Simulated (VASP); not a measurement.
A run of VASP 6.6.1:

INCAR

```
SYSTEM = YbS
PREC = Accurate
ENCUT = 520
EDIFF = 1E-8
ISMEAR = 0
SIGMA = 0.15
LREAL = .False.
LASPH = .True.
NELM = 60
ALGO = Normal
ISIF = 2
LWAVE = .False.
LCHARG = .True.
GGA = PS
IBRION = 8
NSW = 1
```

KPOINTS

```
regular mesh
0
Gamma
  10 10 10
  0 0 0
```

POSCAR

```
YbS
1.0
    3.3838227731      0.0000000000      0.0000000000
    0.0000000000      3.3838227731      0.0000000000
    0.0000000000      0.0000000000      3.3838227731
Yb S
1 1
Direct
    0.0000000000      0.0000000000      0.0000000000
    0.5000000000      0.5000000000      0.5000000000
```

Potentials or basis: VASP PAW PBE potentials, release 64 (Yb, S).

Command:

```sh
$ cat potpaw_PBE.64/Yb/POTCAR potpaw_PBE.64/S/POTCAR > POTCAR
$ mpirun -np 1 vasp_std > vasp.out
```

Hardware: 1 thread of Intel Xeon 8259CL (shared host).

Estimate the wall time of this run.

Run time: 18 min on 1 thread of Intel Xeon 8259CL, with other jobs on the host, peak memory 0.35 GiB. Counts: scf iterations 83, k points 56.
